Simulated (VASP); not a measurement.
Calculation: vdW-DF-cx, VASP's PBE PAW potentials (set 64) (plane waves; VASP).

A VASP calculation is set up with these files.

File KPOINTS:
```
Automatic mesh
0
Gamma
9 9 9
0 0 0
```

File POSCAR:
```
NiSi2
1
    0.0000000000     2.6949412394     2.6949412394
    2.6949412394     0.0000000000     2.6949412394
    2.6949412394     2.6949412394    -0.0000000000
Si Ni
2 1
Direct
  0.2500000000   0.2500000000   0.2500000000
  0.7500000000   0.7500000000   0.7500000000
  0.0000000000   0.0000000000   0.0000000000
```

INCAR:
```
SYSTEM = NiSi2
PREC = Accurate
ENCUT = 520
EDIFF = 1E-6
NELM = 100
ALGO = Normal
LREAL = .FALSE.
LASPH = .TRUE.
ISMEAR = 1
SIGMA = 0.1
GGA = CX
LUSE_VDW = .TRUE.
AGGAC = 0.0
LMAXMIX = 4
LWAVE = .FALSE.
LCHARG = .FALSE.
IBRION = 2
ISIF = 3
NSW = 60
EDIFFG = -0.02
```

POTCAR, in this order: Si Ni (PBE.64 set). Program: vasp_std.

The run wrote:

### OSZICAR
```
       N       E                     dE             d eps       ncg     rms          rms(c)
DAV:   1     0.751036759531E+02    0.75104E+02   -0.79455E+03   918   0.141E+03
DAV:   2    -0.107603736322E+02   -0.85864E+02   -0.80150E+02   940   0.248E+02
DAV:   3    -0.148294714253E+02   -0.40691E+01   -0.39896E+01  1206   0.618E+01
DAV:   4    -0.149059086185E+02   -0.76437E-01   -0.76373E-01  1033   0.794E+00
DAV:   5    -0.149079867575E+02   -0.20781E-02   -0.20756E-02  1212   0.138E+00    0.165E+01
DAV:   6    -0.192237254698E+02   -0.43157E+01   -0.51105E+01   998   0.179E+02    0.239E+01
DAV:   7    -0.130215689691E+02    0.62022E+01   -0.15510E+01  1113   0.113E+02    0.394E+00
DAV:   8    -0.129796682984E+02    0.41901E-01   -0.20932E+00  1341   0.243E+01    0.274E+00
DAV:   9    -0.129292632481E+02    0.50405E-01   -0.27871E-01  1088   0.113E+01    0.541E-01
DAV:  10    -0.129282758607E+02    0.98739E-03   -0.93350E-03  1283   0.185E+00    0.250E-01
DAV:  11    -0.129282858853E+02   -0.10025E-04   -0.88100E-04  1350   0.382E-01    0.411E-02
DAV:  12    -0.129283052921E+02   -0.19407E-04   -0.94074E-05  1187   0.218E-01    0.213E-02
DAV:  13    -0.129283011444E+02    0.41478E-05   -0.18502E-05  1168   0.107E-01    0.608E-03
DAV:  14    -0.129283012545E+02   -0.11017E-06   -0.13780E-06   752   0.135E-02
   1 F= -.12928301E+02 E0= -.12928482E+02  d E =-.129283E+02
       N       E                     dE             d eps       ncg     rms          rms(c)
DAV:   1    -0.131431533241E+02   -0.21485E+00   -0.19706E+00   985   0.313E+01    0.437E+00
DAV:   2    -0.135769877080E+02   -0.43383E+00   -0.44586E+00  1191   0.570E+01    0.737E+00
DAV:   3    -0.129392086236E+02    0.63778E+00   -0.23435E+00  1074   0.378E+01    0.107E+00
DAV:   4    -0.129320968965E+02    0.71117E-02   -0.64018E-02  1049   0.395E+00    0.358E-01
DAV:   5    -0.129308597886E+02    0.12371E-02   -0.27842E-03  1465   0.787E-01    0.115E-01
DAV:   6    -0.129307467237E+02    0.11306E-03   -0.13080E-04  1355   0.181E-01    0.382E-02
DAV:   7    -0.129307443186E+02    0.24051E-05   -0.16134E-05  1420   0.705E-02    0.944E-03
DAV:   8    -0.129307447593E+02   -0.44071E-06   -0.13323E-06   678   0.156E-02
   2 F= -.12930745E+02 E0= -.12931038E+02  d E =-.244350E-02
       N       E                     dE             d eps       ncg     rms          rms(c)
DAV:   1    -0.129692953693E+02   -0.38551E-01   -0.32060E-01  1008   0.125E+01    0.184E+00
DAV:   2    -0.130464116871E+02   -0.77116E-01   -0.83216E-01  1084   0.238E+01    0.289E+00
DAV:   3    -0.129334214157E+02    0.11299E+00   -0.35832E-01  1096   0.167E+01    0.234E-01
DAV:   4    -0.129335035361E+02   -0.82120E-04   -0.11395E-02  1010   0.783E-01    0.183E-01
DAV:   5    -0.129331183276E+02    0.38521E-03   -0.80655E-04  1185   0.730E-01    0.392E-02
DAV:   6    -0.129331168278E+02    0.14998E-05   -0.83380E-05  1421   0.125E-01    0.124E-02
DAV:   7    -0.129331181222E+02   -0.12943E-05   -0.53507E-06   985   0.233E-02    0.437E-03
DAV:   8    -0.129331178326E+02    0.28953E-06   -0.15061E-07   560   0.559E-03
   3 F= -.12933118E+02 E0= -.12933404E+02  d E =-.481658E-02
```

OUTCAR:
```
------------------------ aborting loop because EDIFF is reached ----------------------------------------
  FORCE on cell =-STRESS in cart. coord.  units (eV):
  Direction    XX          YY          ZZ          XY          YZ          ZX
  --------------------------------------------------------------------------------------
  Total        0.0063896      0.0063896      0.0063896      0.0000000      0.0000000      0.0000000
  in kB        0.2572753      0.2572753      0.2572753      0.0000000      0.0000000      0.0000000
  external PRESSURE =       0.2572753 kB  Pullay stress =       0.0000000 kB
  volume of cell :       39.79
      direct lattice vectors                 reciprocal lattice vectors
     0.000000000  2.709685969  2.709685969    -0.184523227  0.184523227  0.184523227
     2.709685969  0.000000000  2.709685969     0.184523227 -0.184523227  0.184523227
     2.709685969  2.709685969 -0.000000000     0.184523227  0.184523227 -0.184523227
 POSITION                                       TOTAL-FORCE (eV/Angst)
 -----------------------------------------------------------------------------------
      1.35484      1.35484      1.35484         0.000000      0.000000      0.000000
      4.06453      4.06453      4.06453        -0.000000     -0.000000     -0.000000
      0.00000      0.00000      0.00000        -0.000000      0.000000     -0.000000
 -----------------------------------------------------------------------------------
    total drift:                               -0.000000     -0.000000      0.000000
  FREE ENERGIE OF THE ION-ELECTRON SYSTEM (eV)
  ---------------------------------------------------
  free  energy   TOTEN  =       -12.9331178326 eV

  energy  without entropy=      -12.9339748388  energy(sigma->0) =      -12.93340350

 reached required accuracy - stopping structural energy minimisation
```
(Selected blocks of OUTCAR.)

CONTCAR:
```
NiSi2
   1.00000000000000
     0.0000000000000000    2.7096859692644317    2.7096859692644317
     2.7096859692644317    0.0000000000000000    2.7096859692644317
     2.7096859692644317    2.7096859692644317   -0.0000000000000000
  Si              Ni
     2     1
Direct
     0.2500000000000000    0.2500000000000000    0.2500000000000000
     0.7500000000000000    0.7500000000000000    0.7500000000000000
     0.0000000000000000    0.0000000000000000    0.0000000000000000
```

**OUTCAR**
```
 val. band max:       10.2480624912   @ k =   0.3333   0.2222   0.0000

 cond. band min:      10.3761229345   @ k =   0.1111   0.1111   0.0000


 Fermi energy:        10.3360834272

 k-point     1 :       0.0000    0.0000    0.0000
  band No.  band energies     occupation
      1      -3.4729      2.00000
      2       5.1294      2.00000
      3       5.1294      2.00000
      4       5.1294      2.00000
      5       6.8096      2.00000
      6       6.8096      2.00000
      7       9.9942      2.00001
      8      11.9908     -0.00000
      9      11.9908     -0.00000
     10      11.9908     -0.00000
     11      12.5760      0.00000
     12      12.5760      0.00000
     13      12.5760      0.00000

 k-point     2 :       0.1111    0.0000    0.0000
  band No.  band energies     occupation
      1      -3.2910      2.00000
      2       4.7632      2.00000
      3       5.1864      2.00000
      4       5.1864      2.00000
      5       6.7774      2.00000
      6       6.7774      2.00000
      7       9.5961      2.00000
      8      10.9061     -0.00000
      9      11.2714     -0.00000
     10      11.2714     -0.00000
     11      13.2343      0.00000
     12      13.2343      0.00000
     13      14.1779      0.00000

 k-point     3 :       0.2222    0.0000    0.0000
  band No.  band energies     occupation
      1      -2.7506      2.00000
      2       3.7702      2.00000
      3       5.3299      2.00000
      4       5.3299      2.00000
      5       6.7311      2.00000
      6       6.7311      2.00000
      7       8.1581      2.00000
      8      10.3919      0.19906
      9      10.3919      0.19906
     10      11.2433     -0.00000
     11      12.9086      0.00000
     12      12.9086      0.00000
     13      13.8988      0.00000

 k-point     4 :       0.3333    0.0000    0.0000
  band No.  band energies     occupation
      1      -1.8713      2.00000
      2       2.3597      2.00000
      3       5.4747      2.00000
...
```

The compound is NiSi2 in the fluorite structure. This run relaxes it. Symmetry was kept, so distortions that lower it aren't found. The start is the result of an earlier pass. The run is not spin-polarised, so no magnetic state was tried.
